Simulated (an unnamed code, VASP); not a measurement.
# One calculation of AlIn, two programs

```
CELL_PARAMETERS angstrom
3.05413 0.00000 0.00000
-1.52707 2.64496 0.00000
0.00000 0.00000 5.82802
ATOMIC_POSITIONS crystal
Al 0.00860 0.01871 0.00500
In 0.01233 0.00184 0.50688
```

Change from the starting cell: atoms moved at random, drawn with an rms of 0.05 Å.

Alike in both runs: task single point; functional PBE; k mesh 10 × 10 × 5; occupations fermi-dirac, width 0.05 eV; no spin polarisation.

```csv
,VASP,unnamed code
version,VASP 6.6.1,unnamed code
potentials or method,"VASP PAW PBE potentials, release 64 (Al, In_d)",unnamed-code PAW
plane-wave cutoff (eV),520,420
valence electrons in the cell,16,16
```

The unnamed code gave:

| Quantity | Value |
| --- | --- |
| gap on the k mesh at the Fermi level (eV) | none |
| pressure (GPa) | -0.1 |
| largest component of the traceless stress (GPa) | 0.72 |
| rms of the force components (eV/Å) | 0.020 |

Task: Estimate VASP's values.

Result: gap on the k mesh at the Fermi level (eV): none; pressure (GPa): -0.1; largest component of the traceless stress (GPa): 0.74; rms of the force components (eV/Å): 0.020.

Atom by atom the forces differ by 0.000 eV/Å (rms over components). A gap of «none» marks a metal or a gap that the smearing closes.

Time and hardware:

- unnamed code: 7.8 s of wall time on 1 thread of an Intel Xeon at 2.3 GHz, started by `dft run input.yaml --threads 1 --pin off --max-ram 3584MiB --backend cpu --events-out ev --progress --plain --runs-dir out`.

Each run was timed once on a shared host, so it is rough. A run may also have computed things that aren't shown. The unnamed code was a development build. These times show the scale of the cost.
